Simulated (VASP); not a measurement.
Elastic constants (GPa) of a crystal from VASP with PBEsol GGA, VASP's PBE PAW potentials (set 64):

|  | xx | yy | zz | yz | xz | xy |
|---|---|---|---|---|---|---|
| xx | 192.1 | 159.4 | 159.4 | 0.0 | 0.0 | 0.0 |
| yy | 159.4 | 192.1 | 159.4 | 0.0 | 0.0 | 0.0 |
| zz | 159.4 | 159.4 | 192.1 | 0.0 | 0.0 | 0.0 |
| yz | 0.0 | 0.0 | 0.0 | 54.4 | 0.0 | 0.0 |
| xz | 0.0 | 0.0 | 0.0 | 0.0 | 54.4 | 0.0 |
| xy | 0.0 | 0.0 | 0.0 | 0.0 | 0.0 | 54.4 |

Finite-difference elastic constants of metals are sensitive to mesh and smearing; shear constants can be off by tens of GPa.

Problem. Work out the Voigt, Reuss and Hill moduli, Young's modulus and Poisson's ratio.

Solution. All eigenvalues are positive (smallest 32.7 GPa), so the crystal is stable. K_V = (C11+C22+C33+2(C12+C13+C23))/9 = (576.3 + 2×478.2)/9 = 170.3 GPa; G_V = (576.3 − 478.2 + 3×163.2)/15 = 39.2 GPa. From the compliances, K_R = 170.3 GPa and G_R = 28.2 GPa. Hill: K = 170.3 GPa, G = 33.7 GPa, E = 9KG/(3K+G) = 94.8 GPa, ν = (3K−2G)/(2(3K+G)) = 0.407. K/G = 5.06, above Pugh's 1.75; universal anisotropy A^U = 1.95.

Problem. With a density of 12.57 g/cm³, what are the mean sound speeds?

Solution. v_l = √((K+4G/3)/ρ) = 4.14 km/s and v_t = √(G/ρ) = 1.64 km/s. The crystal is Cu$_{3}$Au (L1_2), cubic.

The compound is Cu3Au in the L1_2 structure. It was relaxed first.
